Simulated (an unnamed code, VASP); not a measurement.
Given: the input of a run of VASP 6.6.1 on Hf2Pd2Se2Br2O3.

The input INCAR:

```
SYSTEM = Hf2Pd2Se2Br2O3
PREC = Accurate
ENCUT = 520
EDIFF = 1E-7
ISMEAR = -1
SIGMA = 0.05
LREAL = .False.
LASPH = .True.
NELM = 80
ALGO = Normal
ISIF = 2
LWAVE = .False.
LCHARG = .False.
GGA = PE
NBANDS = 53
KPAR = 4
```

The input KPOINTS:

```
Automatic mesh
0
Gamma
  6 6 3
  0 0 0
```

The input POSCAR:

```
Hf2Pd2Se2Br2O3
1.0
    5.8719400482      0.0000000000      0.0000000000
   -2.9359649260      5.0852475789      0.0000000000
    0.0000000000      0.0000000000      8.6926785292
Hf Pd Se Br O
2 2 2 2 3
Direct
    0.3333300000      0.6666700000      0.5420100000
    0.6666700000      0.3333300000      0.5420100000
    0.3333300000      0.6666700000      0.1288000000
    0.6666700000      0.3333300000      0.1288000000
    0.3333300000      0.6666700000      0.8557200000
    0.6666700000      0.3333300000      0.8557200000
    0.0000000000      0.0000000000      0.1389500000
    0.0000000000      0.0000000000      0.6538400000
    0.5000000000      0.0000000000      0.4296300000
    0.0000000000      0.5000000000      0.4296300000
    0.5000000000      0.5000000000      0.4296300000
```

Potentials or basis: VASP PAW PBE potentials, release 64 (Hf_pv, Pd, Se, Br, O).

The run is started by

```console
$ cat potpaw_PBE.64/Hf_pv/POTCAR potpaw_PBE.64/Pd/POTCAR potpaw_PBE.64/Se/POTCAR potpaw_PBE.64/Br/POTCAR potpaw_PBE.64/O/POTCAR > POTCAR
$ mpirun -np 4 vasp_std > vasp.out
```

Set up the same calculation for the unnamed code. Potentials there: unnamed-code PAW.

As run (the cutoff follows the program's own potentials):

Contents of input.yaml:

```yaml
crystal:
  lattice:
    - [5.8719400482, 0.0, 0.0]
    - [-2.935964926, 5.0852475789, 0.0]
    - [0.0, 0.0, 8.6926785292]
  atoms:
    - { symbol: Hf, position: [0.33333, 0.66667, 0.54201] }
    - { symbol: Hf, position: [0.66667, 0.33333, 0.54201] }
    - { symbol: Pd, position: [0.33333, 0.66667, 0.1288] }
    - { symbol: Pd, position: [0.66667, 0.33333, 0.1288] }
    - { symbol: Se, position: [0.33333, 0.66667, 0.85572] }
    - { symbol: Se, position: [0.66667, 0.33333, 0.85572] }
    - { symbol: Br, position: [0.0, 0.0, 0.13895] }
    - { symbol: Br, position: [0.0, 0.0, 0.65384] }
    - { symbol: O, position: [0.5, 0.0, 0.42963] }
    - { symbol: O, position: [0.0, 0.5, 0.42963] }
    - { symbol: O, position: [0.5, 0.5, 0.42963] }
hamiltonian:
  xc: pbe
  pseudopotentials: { kind: paw }
kpoints:
  mp_grid: { grid: [6, 6, 3] }
scf:
  occupations: { method: fermi_dirac, width: 0.05 }
output:
  forces: true
  stress: true
  eigenvalues: true
```

Potentials or basis: unnamed-code PAW.

Run with:

```console
$ dft run input.yaml --threads 8 --pin off --max-ram 20480MiB --backend cpu --events-out ev --progress --plain --runs-dir out
```

Both were run:

|  | VASP | unnamed code | unnamed code less VASP |
| --- | --- | --- | --- |
| gap on the k mesh at the Fermi level (eV) | none | none | - |
| pressure (GPa) | -4.4 | -4.0 | +0.40 |
| largest component of the traceless stress (GPa) | 0.66 | 0.70 | +0.034 |
| rms of the force components (eV/Å) | 0.469 | 0.415 | -0.0539 |

Atom by atom the forces differ by 0.059 eV/Å (rms over components). A gap of «none» marks a metal or a gap that the smearing closes. With one functional, cell and mesh, what is left measures potentials, basis and numerics. The two sets of potentials don't hold the same shells in valence.

Caveats: forces of over 1 eV/Å show positions far from the minimum, so gaps and moduli don't describe the material at rest. Spin-orbit coupling is left out, which matters for the levels of Hf.

Run times:

|  | VASP | unnamed code |
| --- | --- | --- |
| wall time | not given | 5.1 s |
| run on | 4 cores (one MPI rank each) | 8 threads |
| processor | AMD EPYC 7R13 (Zen 3) | Arm Neoverse V1 |
| launch command | `mpirun -np 4 vasp_std > vasp.out` | `dft run input.yaml --threads 8 --pin off --max-ram 20480MiB --backend cpu --events-out ev --progress --plain --runs-dir out` |

Each time is that of a single run on a shared host, so it is rough. A time includes anything else that the run computed. The unnamed code was a development build.
